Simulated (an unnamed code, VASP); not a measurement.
# C: VASP beside the unnamed code

One calculation is typed for both programs; each brings its own data sets. How far apart do they land? The cell is taken from a series of runs on this material, whose earlier steps may have relaxed, scaled, displaced or heated it; both programs get it as it stands.

Program: the unnamed code. Level of theory: plane waves, with VASP 6.6.1 beside it; LDA. Results are calculated unless marked as measured.

## Step 1: The starting structure

The cell holds 2 atoms: 2 C. Its edges and angles: a = 2.445 Å, b = 2.445 Å, c = 23.800 Å, α = 90.0°, β = 90.0°, γ = 120.0°. Vacuum lies along c.

## Step 2: VASP: zone-centre phonons, LDA

Second derivatives magnify differences that forces hide, and they need a tight electronic threshold.

Lines of VASP's logs that name or quote its potential files are left out.

The input, INCAR:

```
SYSTEM = C
PREC = Accurate
ENCUT = 600
EDIFF = 1E-08
NELM = 120
ISMEAR = 1
SIGMA = 0.15
LREAL = .FALSE.
ALGO = Normal
GGA = PW92
NBANDS = 10
LORBIT = 11
LWAVE = .FALSE.
LCHARG = .FALSE.
ISIF = 2
IBRION = 8
LASPH = .TRUE.
GGA_COMPAT = .FALSE.
NELMDL = -8
KPAR = 2
```

The input, POSCAR:

```
C
1.0
    2.4447053745      0.0000000000      0.0000000000
   -1.2223526873      2.1171769591      0.0000000000
    0.0000000000      0.0000000000     23.8000000000
C
2
Direct
    0.3333333332      0.6666666668      0.4201680672
    0.6666666666      0.3333333334      0.4201680672
```

The input, KPOINTS:

```
Automatic mesh
0
Gamma
21 21 1
0 0 0
```

PAW data sets: C (LDA family, release 64).

The run is started by

```bash
$ mpirun -np 2 vasp_std
```

Numbers of over 12 decimals in the logs are rounded to 6 here.

Log:

```text
[banner, memory and clock lines left out]
running    2 mpi-ranks, on    1 nodes
 distrk:  each k-point on    1 cores,    2 groups
 distr:  one band on    1 cores,    1 groups

 POSCAR found type information on POSCAR C
 POSCAR found :  1 types and       2 ions
|                                                                             |
|               ----> ADVICE to this user running VASP <----                  |
|                                                                             |
|     You enforced a specific xc type in the INCAR file but a different       |
|     [... a line on the potential file left out ...]
|     I HOPE YOU KNOW WHAT YOU ARE DOING!                                     |
|                                                                             |

 LDA part: xc-table for (Slater(with rela. corr.)+PW92), standard interpolation
 POSCAR, INCAR and KPOINTS ok, starting setup
 FFT: planning ... GRIDC
 FFT: planning ... GRID_SOFT
 FFT: planning ... GRID
 WAVECAR not read
 entering main loop
       N       E                     dE             d eps       ncg     rms          rms(c)
DAV:   1     0.660191558368E+02    0.66019E+02   -0.34315E+03   960   0.639E+02
DAV:   2    -0.156264864464E+02   -0.81646E+02   -0.65527E+02  1408   0.122E+02
DAV:   3    -0.217118115239E+02   -0.60853E+01   -0.60834E+01  1378   0.487E+01
DAV:   4    -0.217658924052E+02   -0.54081E-01   -0.54073E-01  1556   0.513E+00
DAV:   5    -0.217660954390E+02   -0.20303E-03   -0.20302E-03  1404   0.287E-01
DAV:   6    -0.217660965356E+02   -0.10966E-05   -0.10965E-05  1490   0.189E-02
DAV:   7    -0.217660965478E+02   -0.12136E-07   -0.11649E-07  1476   0.134E-03
DAV:   8    -0.217660965470E+02    0.73123E-09   -0.63971E-10  1522   0.990E-05    0.667E+00
DAV:   9    -0.206299979662E+02    0.11361E+01   -0.10985E+00  1092   0.617E+00    0.381E+00
DAV:  10    -0.202192503549E+02    0.41075E+00   -0.13992E+00  1380   0.684E+00    0.991E-01
DAV:  11    -0.202109967750E+02    0.82536E-02   -0.28633E-02  1238   0.117E+00    0.181E-01
DAV:  12    -0.202099408566E+02    0.10559E-02   -0.10267E-03  1380   0.197E-01    0.110E-01
DAV:  13    -0.202073097289E+02    0.26311E-02   -0.50139E-03  1204   0.296E-01    0.115E-01
DAV:  14    -0.202073659884E+02   -0.56259E-04   -0.17005E-04  1282   0.721E-02    0.549E-02
[...]
DAV:  18    -0.202091986052E+02   -0.11935E-03   -0.59477E-06  1202   0.108E-02    0.270E-03
DAV:  19    -0.202092330503E+02   -0.34445E-04   -0.12828E-06  1128   0.401E-03    0.558E-03
DAV:  20    -0.202092449986E+02   -0.11948E-04   -0.82776E-08  1160   0.157E-03    0.110E-03
DAV:  21    -0.202092474201E+02   -0.24215E-05   -0.40327E-08  1094   0.729E-04    0.105E-03
DAV:  22    -0.202092483497E+02   -0.92960E-06   -0.16900E-08  1104   0.655E-04    0.100E-04
DAV:  23    -0.202092484240E+02   -0.74315E-07   -0.37793E-10  1262   0.116E-04    0.809E-05
DAV:  24    -0.202092484732E+02   -0.49169E-07   -0.50535E-10  1048   0.111E-04    0.912E-06
DAV:  25    -0.202092484755E+02   -0.23952E-08   -0.18495E-11  1248   0.266E-05
   1 F= -.20209248E+02 E0= -.20209121E+02  d E =-.383802E-03
 Linear response reoptimize wavefunctions to high precision
DAV:   1    -0.202092484785E+02   -0.29742E-08   -0.69611E-12   968   0.267E-05
DAV:   2    -0.202092484785E+02    0.27285E-11    0.38527E-12  1528   0.157E-06
 Linear response DOF=           2
 Linear response progress:
  Degree of freedom:   1/  2
       N       E                     dE             d eps       ncg     rms          rms(c)
RMM:   1    -0.127438751315E+00   -0.12744E+00    0.84462E-03  9525   0.228E+00
RMM:   2    -0.117475138007E+00    0.99636E-02   -0.45964E-03  8411   0.490E-01    0.251E-01
RMM:   3    -0.117452619784E+00    0.22518E-04   -0.87575E-04  6579   0.213E-01    0.135E-01
RMM:   4    -0.118630897918E+00   -0.11783E-02   -0.92912E-04  6437   0.208E-01    0.148E-02
RMM:   5    -0.118552000544E+00    0.78897E-04   -0.29254E-05  7245   0.344E-02    0.232E-03
RMM:   6    -0.118558205006E+00   -0.62045E-05   -0.15850E-06  7679   0.585E-03    0.736E-04
RMM:   7    -0.118548941780E+00    0.92632E-05   -0.17727E-07  8114   0.195E-03    0.237E-04
RMM:   8    -0.118551175079E+00   -0.22333E-05    0.50155E-08  8722   0.632E-04    0.452E-05
RMM:   9    -0.118550761262E+00    0.41382E-06    0.32492E-07  9232   0.201E-04    0.774E-06
RMM:  10    -0.118550837116E+00   -0.75854E-07    0.66255E-08  9625   0.664E-05    0.643E-06
RMM:  11    -0.118550775036E+00    0.62080E-07    0.33803E-08  9541   0.373E-05    0.778E-07
RMM:  12    -0.118550777951E+00   -0.29151E-08    0.37243E-09  9612   0.246E-05    0.156E-07
 first order change of Fermi-energy   0.11078E-05
 force on displaced ion       1 direction 1 : -52.974  -0.000   0.000
 Linear response progress:
  Degree of freedom:   2/  2
       N       E                     dE             d eps       ncg     rms          rms(c)
RMM:   1    -0.148801989418E+00   -0.14880E+00    0.62719E-02  1701   0.209E+00
RMM:   2    -0.149107487795E+00   -0.30550E-03   -0.21793E-03  1703   0.314E-01    0.198E-01
RMM:   3    -0.148861364111E+00    0.24612E-03   -0.72677E-04  1817   0.172E-01    0.102E-01
RMM:   4    -0.149145790955E+00   -0.28443E-03   -0.37501E-04  1761   0.122E-01    0.178E-02
RMM:   5    -0.148995070647E+00    0.15072E-03   -0.31881E-05  1781   0.314E-02    0.264E-03
RMM:   6    -0.148997952225E+00   -0.28816E-05   -0.43301E-07  1815   0.536E-03    0.110E-03
RMM:   7    -0.148988555686E+00    0.93965E-05   -0.11895E-07  1899   0.201E-03    0.302E-04
RMM:   8    -0.148996211643E+00   -0.76560E-05   -0.10507E-07  1848   0.111E-03    0.176E-04
RMM:   9    -0.148996066036E+00    0.14561E-06   -0.58606E-08  1979   0.601E-04    0.106E-04
RMM:  10    -0.148996542538E+00   -0.47650E-06   -0.51077E-08  2145   0.540E-04    0.395E-05
RMM:  11    -0.148996645915E+00   -0.10338E-06   -0.13267E-08  2200   0.264E-04    0.279E-05
RMM:  12    -0.148996663079E+00   -0.17164E-07   -0.51770E-09  2189   0.185E-04    0.947E-06
RMM:  13    -0.148996634487E+00    0.28592E-07    0.32405E-09  2200   0.135E-04    0.364E-06
RMM:  14    -0.148996669604E+00   -0.35118E-07    0.22149E-08  2198   0.517E-05    0.274E-06
RMM:  15    -0.148996658779E+00    0.10825E-07    0.50186E-09  2155   0.664E-05    0.115E-06
RMM:  16    -0.148996659520E+00   -0.74075E-09    0.65867E-09  2158   0.368E-05    0.762E-07
 first order change of Fermi-energy   0.42613E-04
 force on displaced ion       1 direction 3 :  -0.000   0.000 -17.758
 Linear response finished
```

Hardware: 2 MPI ranks of Intel Xeon 6975P-C (Granite Rapids), shared host.

From OUTCAR (step 2):

```text
ion  position               nearest neighbor table
   1  0.333  0.667  0.420-   2 1.41   2 1.41   2 1.41
   2  0.667  0.333  0.420-   1 1.41   1 1.41   1 1.41

  LATTYP: Found a hexagonal cell.
 ALAT       =     2.4447053745
 C/A-ratio  =     9.7353244478

 Subroutine GETGRP returns: Found 24 space group operations
 (whereof 12 operations were pure point group operations)

The static configuration has the point symmetry C_6v.
 The point group associated with its full space group is D_6h.

 Found     48 irreducible k-points:

   k-points           NKPTS =     48   k-points in BZ     NKDIM =     48   number of bands    NBANDS=     10

   dimension x,y,z NGX =    20 NGY =   20 NGZ =  192
   dimension x,y,z NGXF=    40 NGYF=   40 NGZF=  384

   ENCUT  =  600.0 eV  44.10 Ry    6.64 a.u.   4.88  4.88 47.53*2*pi/ulx,y,z

   NELECT =       8.0000    total number of electrons

 k-points in reciprocal lattice and weights: Automatic mesh
   0.00000000  0.00000000  0.00000000       0.002
   0.04761905  0.00000000  0.00000000       0.014
   0.09523810  0.00000000  0.00000000       0.014
   0.14285714  0.00000000  0.00000000       0.014
   0.19047619  0.00000000  0.00000000       0.014
   0.23809524  0.00000000  0.00000000       0.014
   0.28571429  0.00000000  0.00000000       0.014
   0.33333333  0.00000000  0.00000000       0.014
   0.38095238  0.00000000  0.00000000       0.014
[...]
0.33333333  0.28571429  0.00000000       0.027
   0.33333333  0.33333333  0.00000000       0.005

 average (electrostatic) potential at core
       1 -62.7195       2 -62.7195

  Total        0.0053475      0.0053475     -0.0438386     -0.0000000      0.0000000      0.0000000
  in kB        0.0695500      0.0695500     -0.5701729     -0.0000000      0.0000000      0.0000000
  external PRESSURE =      -0.1436910 kB  Pullay stress =       0.0000000 kB

  energy-cutoff  :      600.00
  volume of cell :      123.19
      direct lattice vectors                 reciprocal lattice vectors
     2.444705374  0.000000000  0.000000000     0.409047246  0.236163537  0.000000000
    -1.222352687  2.117176959  0.000000000     0.000000000  0.472327075  0.000000000
     0.000000000  0.000000000 23.800000000     0.000000000  0.000000000  0.042016807

 POSITION                                       TOTAL-FORCE (eV/Angst)
 -----------------------------------------------------------------------------------
     -0.00000      1.41145     10.00000         0.000000     -0.000000     -0.000000
      1.22235      0.70573     10.00000        -0.000000      0.000000      0.000000
 -----------------------------------------------------------------------------------
    total drift:                                0.000000     -0.000000      0.000004

 Eigenvectors and eigenvalues of the dynamical matrix
 ----------------------------------------------------

   1 f  =   46.431037 THz   291.734809 2PiTHz 1548.772685 cm-1   192.023253 meV
             X         Y         Z           dx          dy          dz
     -0.000000  1.411451 10.000000     0.423909   -0.565952    0.000000
      1.222353  0.705726 10.000000    -0.423909    0.565952    0.000000

   2 f  =   46.431037 THz   291.734809 2PiTHz 1548.772685 cm-1   192.023253 meV
             X         Y         Z           dx          dy          dz
     -0.000000  1.411451 10.000000     0.565952    0.423909    0.000000
      1.222353  0.705726 10.000000    -0.565952   -0.423909    0.000000

   3 f  =   26.882477 THz   168.907584 2PiTHz  896.702907 cm-1   111.176941 meV
             X         Y         Z           dx          dy          dz
     -0.000000  1.411451 10.000000     0.000000   -0.000000   -0.707107
      1.222353  0.705726 10.000000    -0.000000    0.000000    0.707107

   4 f/i=    0.000000 THz     0.000001 2PiTHz    0.000005 cm-1     0.000001 meV
             X         Y         Z           dx          dy          dz
     -0.000000  1.411451 10.000000     0.000000   -0.000000   -0.707107
      1.222353  0.705726 10.000000    -0.000000    0.000000   -0.707107

   5 f/i=    0.000001 THz     0.000003 2PiTHz    0.000017 cm-1     0.000002 meV
             X         Y         Z           dx          dy          dz
     -0.000000  1.411451 10.000000    -0.213138   -0.674220    0.000000
      1.222353  0.705726 10.000000    -0.213138   -0.674220    0.000000

   6 f/i=    0.000001 THz     0.000005 2PiTHz    0.000028 cm-1     0.000004 meV
             X         Y         Z           dx          dy          dz
     -0.000000  1.411451 10.000000    -0.674220    0.213138   -0.000000
      1.222353  0.705726 10.000000    -0.674220    0.213138    0.000000

 ELASTIC MODULI CONTR FROM IONIC RELAXATION (kBar)
 Direction    XX          YY          ZZ          XY          YZ          ZX
 --------------------------------------------------------------------------------
 XX         -22.1379     22.1379     -0.0000      0.0000     -0.0000     -0.0000
 YY          22.1379    -22.1379      0.0000      0.0000      0.0000      0.0000
 ZZ          -0.0000      0.0000     -0.0000     -0.0000     -0.0000     -0.0000
 XY           0.0000      0.0000     -0.0000    -22.1379      0.0000      0.0000
 YZ          -0.0000      0.0000     -0.0000      0.0000     -0.0000     -0.0000
 ZX          -0.0000      0.0000     -0.0000      0.0000     -0.0000     -0.0000
 --------------------------------------------------------------------------------
```

[end of part 1 of 2]

[Lines on the potential files, build, host, timing and source positions are cut from VASP's logs without a mark.]

[Logs are printed without paths, hosts, clocks, repeated set-up lines and the standing remarks that a program may print on its own settings, such as how far it seeks lower states.]

[Hosts, paths, dates, database ids (printed as entryN), source tags and the programs' standing remarks are cut or masked in the printed files.]

[VASP runs that did not converge can be left out without a line of their own.]
